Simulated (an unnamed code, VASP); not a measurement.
## VInS3: VASP beside the unnamed code

One calculation is typed for both programs; each brings its own data sets. How far apart do they land? The cell is generated by rule, not measured, and may not be a known phase. The cell is taken from a series of runs on this material, whose earlier steps may have relaxed, scaled, displaced or heated it; both programs get it as it stands.

Method: plane waves, with VASP 6.6.1 beside it; PBEsol, in the unnamed code.

The structure was built from a prototype and need not be the compound's stable phase.

## 1. The starting structure

It takes space group Pm-3m (No. 221, cubic). Conventional cell: a = 4.579 Å, b = 4.579 Å, c = 4.579 Å, α = 90.00°, β = 90.00°, γ = 90.00°. Nearest to In lie 12 S at 3.24 Å. Nearest to V lie 6 S at 2.29 Å. Nearest to S lie 2 V at 2.29 Å and 4 In at 3.24 Å. Farther neighbours and most contacts between anions are not listed.

## 2. VASP: zone-centre phonons, PBEsol

Second derivatives magnify differences that forces hide, and they need a tight electronic threshold.

Lines of VASP's logs that name or quote its potential files are left out.

The input, INCAR:

```
SYSTEM = VInS3
PREC = Accurate
ENCUT = 500
EDIFF = 1E-08
NELM = 120
ISMEAR = 1
SIGMA = 0.2
LREAL = .FALSE.
ALGO = Normal
GGA = PS
NBANDS = 28
LASPH = .TRUE.
LORBIT = 11
LWAVE = .FALSE.
LCHARG = .FALSE.
ISIF = 2
IBRION = 8
GGA_COMPAT = .FALSE.
KPAR = 2
```

The input, POSCAR:

```
VInS3
1.0
    4.5791567302      0.0000000000      0.0000000000
    0.0000000000      4.5791567302      0.0000000000
    0.0000000000      0.0000000000      4.5791567302
In V S
1 1 3
Direct
    0.0000000000      0.0000000000      0.0000000000
    0.5000000000      0.5000000000      0.5000000000
    0.5000000000      0.5000000000      0.0000000000
    0.5000000000      0.0000000000      0.5000000000
    0.0000000000      0.5000000000      0.5000000000
```

The input, KPOINTS:

```
Automatic mesh
0
Gamma
8 8 8
0 0 0
```

Potentials, in the order of the species: In_d, V_sv and S (PBE family, release 64).

Launch:

```
$ mpirun -np 2 vasp_std
```

Numbers of over 12 decimals in the logs are rounded to 6 here.

What it wrote:

```text
[banner, memory and clock lines left out]
running    2 mpi-ranks, on    1 nodes
 distrk:  each k-point on    1 cores,    2 groups
 distr:  one band on    1 cores,    1 groups

 POSCAR found type information on POSCAR InV S
 POSCAR found :  3 types and       5 ions
|                                                                             |
|               ----> ADVICE to this user running VASP <----                  |
|                                                                             |
|     You enforced a specific xc type in the INCAR file but a different       |
|     [... a line on the potential file left out ...]
|     I HOPE YOU KNOW WHAT YOU ARE DOING!                                     |
|                                                                             |

 LDA part: xc-table for (Slater+PW92), standard interpolation
 POSCAR, INCAR and KPOINTS ok, starting setup
 FFT: planning ... GRIDC
 FFT: planning ... GRID_SOFT
 FFT: planning ... GRID
 WAVECAR not read
 entering main loop
       N       E                     dE             d eps       ncg     rms          rms(c)
DAV:   1     0.450053183474E+03    0.45005E+03   -0.21795E+04  2168   0.167E+03
DAV:   2     0.241206410169E+02   -0.42593E+03   -0.41392E+03  1976   0.453E+02
DAV:   3    -0.301583342280E+02   -0.54279E+02   -0.50273E+02  2652   0.145E+02
DAV:   4    -0.331012477575E+02   -0.29429E+01   -0.28958E+01  2248   0.326E+01
DAV:   5    -0.332276208922E+02   -0.12637E+00   -0.12621E+00  2824   0.774E+00    0.263E+01
DAV:   6    -0.449886200621E+02   -0.11761E+02   -0.15476E+02  2168   0.579E+01    0.443E+01
DAV:   7    -0.286668605319E+02    0.16322E+02   -0.11886E+02  2272   0.820E+01    0.131E+01
DAV:   8    -0.278032620413E+02    0.86360E+00   -0.58182E+00  2136   0.140E+01    0.284E+00
DAV:   9    -0.277651055638E+02    0.38156E-01   -0.37272E-01  2692   0.402E+00    0.154E+00
DAV:  10    -0.277543300341E+02    0.10776E-01   -0.11607E-01  2276   0.199E+00    0.959E-01
DAV:  11    -0.277469833434E+02    0.73467E-02   -0.30756E-02  2236   0.116E+00    0.420E-01
DAV:  12    -0.277493778866E+02   -0.23945E-02   -0.77616E-03  2240   0.620E-01    0.509E-01
DAV:  13    -0.277472784588E+02    0.20994E-02   -0.11245E-02  2344   0.643E-01    0.154E-01
DAV:  14    -0.277470870292E+02    0.19143E-03   -0.57025E-04  2176   0.156E-01    0.442E-02
DAV:  15    -0.277470810087E+02    0.60206E-05   -0.29974E-05  2720   0.299E-02    0.350E-02
DAV:  16    -0.277470802091E+02    0.79953E-06   -0.76841E-07  2436   0.681E-03    0.313E-02
DAV:  17    -0.277470736731E+02    0.65361E-05   -0.15720E-05  2588   0.387E-02    0.196E-02
DAV:  18    -0.277470733740E+02    0.29903E-06   -0.14765E-06  2168   0.813E-03    0.109E-02
DAV:  19    -0.277470733594E+02    0.14618E-07   -0.54282E-08  2524   0.282E-03    0.748E-03
DAV:  20    -0.277470732890E+02    0.70454E-07   -0.76236E-08  1896   0.235E-03    0.234E-03
DAV:  21    -0.277470732235E+02    0.65500E-07   -0.82851E-08  2020   0.146E-03    0.114E-03
DAV:  22    -0.277470732275E+02   -0.40172E-08   -0.31626E-09  1140   0.532E-04
   1 F= -.27747073E+02 E0= -.27740781E+02  d E =-.188752E-01
 Linear response reoptimize wavefunctions to high precision
DAV:   1    -0.277470732356E+02   -0.81200E-08   -0.79563E-10  1152   0.281E-04
DAV:   2    -0.277470732356E+02   -0.41837E-10   -0.19716E-10  1116   0.145E-04
 Linear response DOF=           4
 Linear response progress:
  Degree of freedom:   1/  4
       N       E                     dE             d eps       ncg     rms          rms(c)
RMM:   1    -0.236752764638E+00   -0.23675E+00   -0.17705E-01  5855   0.295E+00
RMM:   2    -0.239102332538E+00   -0.23496E-02   -0.87056E-03  6265   0.565E-01    0.658E-02
RMM:   3    -0.238889635353E+00    0.21270E-03   -0.11148E-03  7250   0.159E-01    0.287E-02
RMM:   4    -0.238692853716E+00    0.19678E-03   -0.95712E-05  7208   0.484E-02    0.157E-02
RMM:   5    -0.238612081527E+00    0.80772E-04   -0.13285E-05  7321   0.183E-02    0.591E-03
RMM:   6    -0.238604799635E+00    0.72819E-05   -0.26766E-06  6952   0.783E-03    0.226E-03
RMM:   7    -0.238607078033E+00   -0.22784E-05   -0.65767E-07  6990   0.384E-03    0.109E-03
RMM:   8    -0.238615313786E+00   -0.82358E-05   -0.16774E-07  7790   0.167E-03    0.675E-04
RMM:   9    -0.238620002283E+00   -0.46885E-05   -0.80364E-08  8107   0.772E-04    0.103E-04
RMM:  10    -0.238619848388E+00    0.15389E-06   -0.37447E-08  8149   0.367E-04    0.829E-05
RMM:  11    -0.238619815854E+00    0.32534E-07    0.10517E-09  8027   0.200E-04    0.346E-05
RMM:  12    -0.238620163948E+00   -0.34809E-06    0.21445E-09  8140   0.118E-04    0.280E-05
RMM:  13    -0.238620039403E+00    0.12454E-06   -0.72108E-10  8000   0.768E-05    0.455E-06
RMM:  14    -0.238620029203E+00    0.10200E-07   -0.19792E-08  8238   0.561E-05    0.402E-06
RMM:  15    -0.238620052174E+00   -0.22971E-07    0.11882E-09  7135   0.438E-05    0.258E-06
RMM:  16    -0.238620065422E+00   -0.13247E-07   -0.34291E-09  6307   0.376E-05    0.239E-06
RMM:  17    -0.238620096570E+00   -0.31148E-07    0.82391E-10  6644   0.345E-05    0.106E-06
RMM:  18    -0.238620089151E+00    0.74188E-08   -0.59758E-09  5507   0.318E-05    0.761E-07
 first order change of Fermi-energy   0.90584E-04
 force on displaced ion       1 direction 1 :   0.118  -0.000   0.000
 Linear response progress:
  Degree of freedom:   2/  4
       N       E                     dE             d eps       ncg     rms          rms(c)
RMM:   1    -0.114545986585E+01   -0.11455E+01   -0.18926E+01  4774   0.531E+01
RMM:   2    -0.102288094381E+01    0.12258E+00   -0.28506E-01  6576   0.301E+00    0.217E-01
RMM:   3    -0.102596443643E+01   -0.30835E-02   -0.26735E-02  7671   0.729E-01    0.107E-01
RMM:   4    -0.102442727967E+01    0.15372E-02   -0.13676E-03  7936   0.216E-01    0.395E-02
RMM:   5    -0.102423661221E+01    0.19067E-03   -0.21791E-04  7076   0.882E-02    0.573E-02
RMM:   6    -0.102403366263E+01    0.20295E-03   -0.57629E-05  7128   0.482E-02    0.112E-02
RMM:   7    -0.102374017627E+01    0.29349E-03   -0.15348E-05  8053   0.217E-02    0.302E-03
RMM:   8    -0.102372917117E+01    0.11005E-04   -0.30919E-06  8116   0.892E-03    0.912E-04
RMM:   9    -0.102373710284E+01   -0.79317E-05   -0.77570E-07  8758   0.340E-03    0.488E-04
RMM:  10    -0.102373924376E+01   -0.21409E-05   -0.29685E-07  8366   0.152E-03    0.209E-04
RMM:  11    -0.102374063146E+01   -0.13877E-05   -0.52441E-08  8163   0.720E-04    0.755E-05
RMM:  12    -0.102374125560E+01   -0.62414E-06   -0.22960E-08  8278   0.399E-04    0.223E-05
RMM:  13    -0.102374060884E+01    0.64675E-06    0.24381E-08  8692   0.234E-04    0.974E-06
RMM:  14    -0.102374048912E+01    0.11972E-06   -0.48178E-08  9191   0.148E-04    0.567E-06
RMM:  15    -0.102374043430E+01    0.54825E-07   -0.16781E-08  8677   0.105E-04    0.319E-06
RMM:  16    -0.102374039930E+01    0.34997E-07    0.10689E-08  8122   0.779E-05    0.222E-06
RMM:  17    -0.102374041006E+01   -0.10760E-07   -0.22804E-08  7473   0.630E-05    0.568E-07
RMM:  18    -0.102374042060E+01   -0.10541E-07   -0.18383E-08  6397   0.517E-05    0.562E-07
RMM:  19    -0.102374042526E+01   -0.46578E-08   -0.36622E-08  5102   0.458E-05    0.511E-07
 first order change of Fermi-energy   0.17777E-02
 force on displaced ion       2 direction 1 :  -2.542  -0.000  -0.000
 Linear response progress:
  Degree of freedom:   3/  4
       N       E                     dE             d eps       ncg     rms          rms(c)
RMM:   1    -0.115139580524E+00   -0.11514E+00   -0.27061E-02 14886   0.135E+00
RMM:   2    -0.109331620091E+00    0.58080E-02   -0.12522E-02 12621   0.487E-01    0.501E-02
RMM:   3    -0.109686710267E+00   -0.35509E-03   -0.11994E-03 12832   0.167E-01    0.194E-02
RMM:   4    -0.109893481273E+00   -0.20677E-03   -0.15956E-04 12673   0.630E-02    0.114E-02
RMM:   5    -0.109982400282E+00   -0.88919E-04   -0.19159E-05 12485   0.206E-02    0.671E-03
RMM:   6    -0.109984229450E+00   -0.18292E-05   -0.35690E-06 11236   0.891E-03    0.816E-03
RMM:   7    -0.109986609494E+00   -0.23800E-05   -0.97168E-08 10899   0.544E-03    0.122E-03
RMM:   8    -0.109994284693E+00   -0.76752E-05   -0.31681E-07 13482   0.199E-03    0.543E-04
RMM:   9    -0.109992855282E+00    0.14294E-05    0.53686E-07 13355   0.800E-04    0.226E-04
RMM:  10    -0.109991585878E+00    0.12694E-05   -0.17533E-07 13165   0.345E-04    0.865E-05
RMM:  11    -0.109992272301E+00   -0.68642E-06   -0.26029E-07 13807   0.165E-04    0.293E-05
RMM:  12    -0.109992384456E+00   -0.11215E-06    0.20305E-07 13812   0.865E-05    0.110E-05
RMM:  13    -0.109992325233E+00    0.59224E-07    0.70278E-08 13755   0.541E-05    0.337E-06
RMM:  14    -0.109992345917E+00   -0.20684E-07   -0.34941E-08 13541   0.420E-05    0.129E-06
RMM:  15    -0.109992342321E+00    0.35962E-08    0.26573E-08 11989   0.369E-05    0.688E-07
 first order change of Fermi-energy  -0.36381E-04
 force on displaced ion       3 direction 1 :  -0.834   0.000   0.000
 Linear response progress:
  Degree of freedom:   4/  4
       N       E                     dE             d eps       ncg     rms          rms(c)
RMM:   1    -0.131169397355E+00   -0.13117E+00   -0.83062E-02  8852   0.189E+00
RMM:   2    -0.116741765040E+00    0.14428E-01   -0.16099E-02  7285   0.621E-01    0.226E-01
RMM:   3    -0.117203298091E+00   -0.46153E-03   -0.27856E-03  7322   0.297E-01    0.933E-02
RMM:   4    -0.117808383502E+00   -0.60509E-03   -0.52892E-04  6889   0.123E-01    0.356E-02
RMM:   5    -0.117826089886E+00   -0.17706E-04   -0.74399E-05  6599   0.579E-02    0.295E-02
RMM:   6    -0.117867336780E+00   -0.41247E-04   -0.19466E-05  6887   0.283E-02    0.100E-02
RMM:   7    -0.117887112448E+00   -0.19776E-04   -0.50392E-06  8126   0.126E-02    0.401E-03
RMM:   8    -0.117906138271E+00   -0.19026E-04   -0.12459E-06  7282   0.538E-03    0.146E-03
RMM:   9    -0.117904310166E+00    0.18281E-05    0.37322E-08  7902   0.201E-03    0.360E-04
RMM:  10    -0.117903812728E+00    0.49744E-06   -0.15697E-07  7868   0.781E-04    0.231E-04
RMM:  11    -0.117904752205E+00   -0.93948E-06   -0.65612E-08  7820   0.422E-04    0.547E-05
RMM:  12    -0.117904396348E+00    0.35586E-06    0.89646E-08  8318   0.158E-04    0.251E-05
RMM:  13    -0.117904368389E+00    0.27960E-07   -0.97049E-08  8156   0.790E-05    0.136E-05
RMM:  14    -0.117904355989E+00    0.12400E-07   -0.23733E-08  8058   0.451E-05    0.186E-06
RMM:  15    -0.117904358943E+00   -0.29538E-08   -0.25006E-08  7837   0.336E-05    0.931E-07
 first order change of Fermi-energy  -0.19056E-02
 force on displaced ion       3 direction 3 :   0.000   0.000 -10.090
 Linear response finished
```

(Part 1 of 2 ends here.)

[Lines on the potential files, build, host, timing and source positions are cut from VASP's logs without a mark.]

[Logs are printed without paths, hosts, clocks, repeated set-up lines and the standing remarks that a program may print on its own settings, such as how far it seeks lower states.]

[Hosts, paths, dates, database ids (printed as entryN), source tags and the programs' standing remarks are cut or masked in the printed files.]

[VASP runs that did not converge can be left out without a line of their own.]
